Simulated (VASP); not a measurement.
Method: PBEsol GGA, VASP's PBE PAW potentials (set 64) (plane waves; VASP 6.6.1).

VASP ran on this input.

### KPOINTS
```
Automatic mesh
0
G
  14 14 14
```

**INCAR**
```
SYSTEM = HRh
PREC = Accurate
ENCUT = 400
EDIFF = 1E-6
NELM = 100
ALGO = Normal
LREAL = .FALSE.
LASPH = .TRUE.
ISMEAR = 1
SIGMA = 0.1
GGA = PS
LMAXMIX = 4
LWAVE = .FALSE.
LCHARG = .FALSE.
IBRION = 2
ISIF = 3
NSW = 60
EDIFFG = -0.01
```

File POSCAR:
```
HRh
1
   -0.0000000000     1.9914001159     1.9914001159
    1.9914001159     0.0000000000     1.9914001159
    1.9914001159     1.9914001159     0.0000000000
H Rh
1 1
Direct
  0.5000000000   0.5000000000   0.5000000000
  0.0000000000   0.0000000000   0.0000000000
```

POTCAR, in this order: H Rh_pv (PBE.64 set). Program: vasp_std.

What VASP printed:

OSZICAR:
```
       N       E                     dE             d eps       ncg     rms          rms(c)
DAV:   1     0.102498164486E+03    0.10250E+03   -0.86367E+03  2516   0.120E+03
DAV:   2    -0.105344864068E+02   -0.11303E+03   -0.10777E+03  2716   0.342E+02
DAV:   3    -0.120365609405E+02   -0.15021E+01   -0.14967E+01  2772   0.443E+01
DAV:   4    -0.120452714167E+02   -0.87105E-02   -0.87099E-02  2804   0.351E+00
DAV:   5    -0.120454036280E+02   -0.13221E-03   -0.13221E-03  2808   0.404E-01    0.137E+01
DAV:   6    -0.114722150055E+02    0.57319E+00   -0.13390E+00  2532   0.167E+01    0.509E+00
DAV:   7    -0.114630993330E+02    0.91157E-02   -0.25675E-02  2636   0.154E+00    0.275E+00
DAV:   8    -0.114602302948E+02    0.28690E-02   -0.35917E-03  2708   0.925E-01    0.570E-02
DAV:   9    -0.114601744600E+02    0.55835E-04   -0.98879E-05  2736   0.133E-01    0.431E-02
DAV:  10    -0.114601714439E+02    0.30161E-05   -0.75544E-06  2724   0.257E-02    0.447E-03
DAV:  11    -0.114601706719E+02    0.77205E-06   -0.44050E-07  1660   0.625E-03
   1 F= -.11460171E+02 E0= -.11460006E+02  d E =-.114602E+02
       N       E                     dE             d eps       ncg     rms          rms(c)
DAV:   1    -0.114616365246E+02   -0.14651E-02   -0.20893E-02  2496   0.228E+00    0.293E-01
DAV:   2    -0.114601771678E+02    0.14594E-02   -0.37782E-03  2504   0.905E-01    0.440E-02
DAV:   3    -0.114601686523E+02    0.85155E-05   -0.20076E-05  2580   0.492E-02    0.262E-02
DAV:   4    -0.114601693297E+02   -0.67733E-06   -0.10440E-05  2552   0.301E-02    0.383E-03
DAV:   5    -0.114601693266E+02    0.30418E-08   -0.61189E-07  1804   0.745E-03
   2 F= -.11460169E+02 E0= -.11460008E+02  d E =0.134524E-05
       N       E                     dE             d eps       ncg     rms          rms(c)
DAV:   1    -0.114605462308E+02   -0.37690E-03   -0.50860E-03  2496   0.113E+00    0.144E-01
DAV:   2    -0.114601917593E+02    0.35447E-03   -0.92879E-04  2504   0.448E-01    0.221E-02
DAV:   3    -0.114601877025E+02    0.40568E-05   -0.48600E-06  2584   0.241E-02    0.131E-02
DAV:   4    -0.114601855811E+02    0.21214E-05   -0.25412E-06  2548   0.149E-02    0.191E-03
DAV:   5    -0.114601856110E+02   -0.29838E-07   -0.13677E-07  1256   0.355E-03
   3 F= -.11460186E+02 E0= -.11460023E+02  d E =-.149391E-04
```

### OUTCAR
```
------------------------ aborting loop because EDIFF is reached ----------------------------------------
  FORCE on cell =-STRESS in cart. coord.  units (eV):
  Direction    XX          YY          ZZ          XY          YZ          ZX
  --------------------------------------------------------------------------------------
  Total       -0.0009467     -0.0009467     -0.0009467      0.0000000      0.0000000      0.0000000
  in kB       -0.0961344     -0.0961344     -0.0961344      0.0000000      0.0000000      0.0000000
  external PRESSURE =      -0.0961344 kB  Pullay stress =       0.0000000 kB
  volume of cell :       15.78
      direct lattice vectors                 reciprocal lattice vectors
     0.000000000  1.990680181  1.990680181    -0.251170431  0.251170431  0.251170431
     1.990680181 -0.000000000  1.990680181     0.251170431 -0.251170431  0.251170431
     1.990680181  1.990680181 -0.000000000     0.251170431  0.251170431 -0.251170431
  FREE ENERGIE OF THE ION-ELECTRON SYSTEM (eV)
  ---------------------------------------------------
  free  energy   TOTEN  =       -11.4601856110 eV

  energy  without entropy=      -11.4596966319  energy(sigma->0) =      -11.46002262

 reached required accuracy - stopping structural energy minimisation
```
(Selected blocks of OUTCAR.)

**CONTCAR**
```
HRh
   1.00000000000000
     0.0000000000000000    1.9906801812378931    1.9906801812378931
     1.9906801812378931   -0.0000000000000000    1.9906801812378931
     1.9906801812378931    1.9906801812378931   -0.0000000000000000
  H               Rh
     1     1
Direct
     0.5000000000000000    0.5000000000000000    0.5000000000000000
     0.0000000000000000    0.0000000000000000    0.0000000000000000
```

OUTCAR:
```
 val. band max:       11.1169636872   @ k =  -0.4286   0.2857   0.0000

 cond. band min:      11.1386291515   @ k =   0.4286   0.1429   0.0000


 Fermi energy:        11.1373920901

 k-point     1 :       0.0000    0.0000    0.0000
  band No.  band energies     occupation
      1     -35.1194      2.00000
      2     -35.1194      2.00000
      3     -35.1194      2.00000
      4      -0.0205      2.00000
      5       8.1323      2.00000
      6       8.1323      2.00000
      7       8.1323      2.00000
      8       9.7505      2.00000
      9       9.7505      2.00000
     10      22.9312      0.00000
     11      26.0774      0.00000
     12      28.0449      0.00000

 k-point     2 :       0.0714    0.0000    0.0000
  band No.  band energies     occupation
      1     -35.1449      2.00000
      2     -35.1227      2.00000
      3     -35.1227      2.00000
      4       0.1468      2.00000
      5       8.0455      2.00000
      6       8.1988      2.00000
      7       8.1988      2.00000
      8       9.7012      2.00000
      9       9.7012      2.00000
     10      22.1118      0.00000
     11      26.3061      0.00000
     12      28.3065      0.00000

 k-point     3 :       0.1429    0.0000    0.0000
  band No.  band energies     occupation
      1     -35.2150      2.00000
      2     -35.1321      2.00000
      3     -35.1321      2.00000
      4       0.6341      2.00000
      5       7.8070      2.00000
      6       8.3396      2.00000
      7       8.3396      2.00000
      8       9.6267      2.00000
      9       9.6267      2.00000
     10      20.5967      0.00000
     11      26.7695      0.00000
     12      29.0414      0.00000

 k-point     4 :       0.2143    0.0000    0.0000
  band No.  band energies     occupation
      1     -35.3155      2.00000
      2     -35.1459      2.00000
      3     -35.1459      2.00000
      4       1.3944      2.00000
      5       7.4641      2.00000
      6       8.3710      2.00000
...
```

The structure comes from a computed database's HRh entry (Fm-3m); how it stands against other phases isn't given here. This run relaxes it. Symmetry was kept, so distortions that lower it aren't found. The start is the result of an earlier pass.
